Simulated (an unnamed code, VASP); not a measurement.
# W (W wire along [100], 9 atoms a period): VASP beside the unnamed code, part 2 of 2

Wanted: the spread between two codes on one cell, functional and k mesh. Of the first pair: The structure shown is the start of the unnamed-code relaxation below; VASP solves that cell, so the two are compared at the walk's first step.

VASP 6.6.1 and the unnamed code.

So far: Set-up; the unnamed code: relaxation, PBE; VASP: single point, PBE, start cell, pair 1.

**4. Comparison**

Known differences besides the potentials themselves: the data sets hold 126 valence electrons in the unnamed code (on its PAW soft_1 files) and 54 in VASP; the cutoff is 420 eV in the unnamed code and 520 eV in VASP. Total energies have different zeros and are not compared.

Forces (eV/Å; atoms numbered as in POSCAR):

```
atom        unnamed x, y, z           VASP x, y, z
  W1    2.787, 0.000, 0.000    3.032, 0.000, 0.000
  W2    0.000, 2.787, 0.000    0.000, 3.032, 0.000
  W3    0.000, 0.000, 0.000    0.000, 0.000, 0.000
  W4   0.000, -2.787, 0.000   0.000, -3.032, 0.000
  W5   -2.787, 0.000, 0.000   -3.032, 0.000, 0.000
  W6    0.194, 0.194, 0.000    0.325, 0.325, 0.000
  W7   0.194, -0.194, 0.000   0.325, -0.325, 0.000
  W8   -0.194, 0.194, 0.000   -0.325, 0.325, 0.000
  W9  -0.194, -0.194, 0.000  -0.325, -0.325, 0.000
```

The forces differ by 118 meV/Å r.m.s., which is 10.0 % of the r.m.s. force of 1.180 eV/Å (both taken over all components).

**5. The unnamed code: relaxation, PBE**

This run makes the geometry at which the two programs are then compared. The cell compared in this pair holds 526.81 Å³, against 547.33 Å³ for the pair before.

The structure compared here is the end of the unnamed-code relaxation.

This is the run of step 2 again, met here at its other cell.

**6. VASP: single point, PBE, cell relaxed in part, pair 2**

The same cell, functional, mesh and smearing now go to VASP, with its own data sets.

INCAR

```
SYSTEM = W
PREC = Accurate
ENCUT = 600
EDIFF = 1E-06
NELM = 120
ISMEAR = -1
SIGMA = 0.05
LREAL = .FALSE.
ALGO = Normal
GGA = PE
NBANDS = 36
LASPH = .TRUE.
LORBIT = 11
LWAVE = .FALSE.
LCHARG = .FALSE.
ISIF = 2
GGA_COMPAT = .FALSE.
KPAR = 2
```

POSCAR

```
W
1.0
   13.1400000000      0.0000000000      0.0000000000
    0.0000000000     13.1400000000      0.0000000000
    0.0000000000      0.0000000000      3.0511207048
W
9
Direct
    0.2735191444      0.5000000000      0.0000000000
    0.5000000000      0.2735191444      0.0000000000
    0.5000000000      0.5000000000      0.0000000000
    0.5000000000      0.7264808556      0.0000000000
    0.7264808556      0.5000000000      0.0000000000
    0.3788295333      0.3788295333      0.5000000000
    0.3788295333      0.6211704667      0.5000000000
    0.6211704667      0.3788295333      0.5000000000
    0.6211704667      0.6211704667      0.5000000000
```

KPOINTS

```
Automatic mesh
0
Gamma
1 1 26
0 0 0
```

PAW data sets: W (PBE family, release 64).

Started as:

```bash
$ mpirun -np 2 vasp_std
```

Numbers of over 12 decimals in the logs are rounded to 6 here.

Log:

```text
[... set-up lines as in an earlier step ...]
 entering main loop
       N       E                     dE             d eps       ncg     rms          rms(c)
DAV:   1     0.297839579132E+03    0.29784E+03   -0.19694E+04  1008   0.127E+03
DAV:   2    -0.580861175020E+02   -0.35593E+03   -0.33585E+03  1524   0.231E+02
DAV:   3    -0.106625862048E+03   -0.48540E+02   -0.47033E+02  1304   0.859E+01
DAV:   4    -0.109922748864E+03   -0.32969E+01   -0.32102E+01  1660   0.197E+01
[...]
DAV:  20    -0.101114911883E+03   -0.97548E-05   -0.11486E-06   880   0.419E-03    0.188E-03
DAV:  21    -0.101114914611E+03   -0.27279E-05   -0.35838E-07   792   0.246E-03    0.764E-04
DAV:  22    -0.101114915254E+03   -0.64268E-06   -0.11930E-07   748   0.152E-03
   1 F= -.10111492E+03 E0= -.10107723E+03  d E =-.753702E-01
```

From OUTCAR (step 6):

```text
  Total       -2.7748224     -2.7748224     -3.3193271      0.0000000      0.0000000      0.0000000
  in kB       -8.4390908     -8.4390908    -10.0950976      0.0000000      0.0000000      0.0000000
  external PRESSURE =      -8.9910931 kB  Pullay stress =       0.0000000 kB

 POSITION                                       TOTAL-FORCE (eV/Angst)
 -----------------------------------------------------------------------------------
      3.59404      6.57000      0.00000         0.326507      0.000000      0.000000
      6.57000      3.59404      0.00000        -0.000000      0.326507     -0.000000
      6.57000      6.57000      0.00000        -0.000000      0.000000      0.000000
      6.57000      9.54596      0.00000        -0.000000     -0.326507      0.000000
      9.54596      6.57000      0.00000        -0.326507      0.000000     -0.000000
      4.97782      4.97782      1.52556         0.157866      0.157866      0.000000
      4.97782      8.16218      1.52556         0.157866     -0.157866      0.000000
      8.16218      4.97782      1.52556        -0.157866      0.157866     -0.000000
      8.16218      8.16218      1.52556        -0.157866     -0.157866      0.000000
 -----------------------------------------------------------------------------------
    total drift:                               -0.000000     -0.000000      0.000000

  FREE ENERGIE OF THE ION-ELECTRON SYSTEM (eV)
  ---------------------------------------------------
  free  energy   TOTEN  =      -101.1149152540 eV

  energy  without entropy=     -101.0395450171  energy(sigma->0) =     -101.07723014

[... 1 part as in an earlier step ...]

[... 2 further parts left out ...]
[key lines of the parts left out:]
E-fermi :  -0.9403
```

**7. Side by side**

What differs besides the data sets and the points named for the pairs above, as far as they apply: the data sets hold 126 valence electrons in the unnamed code (on its PAW soft_1 files) and 54 in VASP; the cutoff is 420 eV in the unnamed code and 600 eV in VASP; the unnamed code's pressure holds a Pulay correction, VASP's none. Total energies have different zeros and are not compared.

The two programs side by side:

| quantity | unnamed code | VASP | difference |
| --- | --- | --- | --- |
| pressure (GPa) | 0.04 | -0.90 | +0.94 |

Forces (eV/Å; atoms numbered as in POSCAR):

| atom | unnamed code x, y, z | VASP x, y, z |
| --- | --- | --- |
| W1 | -0.029, 0.000, 0.000 | 0.327, 0.000, 0.000 |
| W2 | 0.000, -0.029, 0.000 | 0.000, 0.327, 0.000 |
| W3 | 0.000, 0.000, 0.000 | 0.000, 0.000, 0.000 |
| W4 | 0.000, 0.029, 0.000 | 0.000, -0.327, 0.000 |
| W5 | 0.029, 0.000, 0.000 | -0.327, 0.000, 0.000 |
| W6 | 0.025, 0.025, 0.000 | 0.158, 0.158, 0.000 |
| W7 | 0.025, -0.025, 0.000 | 0.158, -0.158, 0.000 |
| W8 | -0.025, 0.025, 0.000 | -0.158, 0.158, 0.000 |
| W9 | -0.025, -0.025, 0.000 | -0.158, -0.158, 0.000 |

The forces differ by 155 meV/Å r.m.s., where the r.m.s. force is 0.018 eV/Å in the unnamed code and 0.152 eV/Å in VASP: the atoms lie near their places of rest in the unnamed code, so a percentage would say little (all taken over all components).

**8. Summary of results**

```yaml
r_m_s_force_difference_single_point_pbe_start_cell_pair_1: 10 % of the r.m.s. force
r_m_s_force_difference_single_point_pbe_cell_relaxed_in_part_pair_2: 155 meV/Å
difference_in_pressure_single_point_pbe_cell_relaxed_in_part_pair_2: 0.94 GPa
```

The r.m.s. force difference is 155 meV/Å (single point, PBE, cell relaxed in part, pair 2), beyond the 12 meV/Å picked in this series as the mark of a large difference. The data sets hold unlike numbers of valence electrons (126 in the unnamed code and 54 in VASP), so part of the differences may come from the potentials. What causes the difference of the single point, PBE, start cell, pair 1 pair stays open here. What causes the difference of the single point, PBE, cell relaxed in part, pair 2 pair stays open here. Such differences can come from data sets, numerical settings and the points named under the comparisons, not from the functional's error against experiment.

[Lines on the potential files, build, host, timing and source positions are cut from VASP's logs without a mark.]

[Logs are printed without paths, hosts, clocks, repeated set-up lines and the standing remarks that a program may print on its own settings, such as how far it seeks lower states.]

[Hosts, paths, dates, database ids (printed as entryN), source tags and the programs' standing remarks are cut or masked in the printed files.]

[VASP runs that did not converge can be left out without a line of their own.]
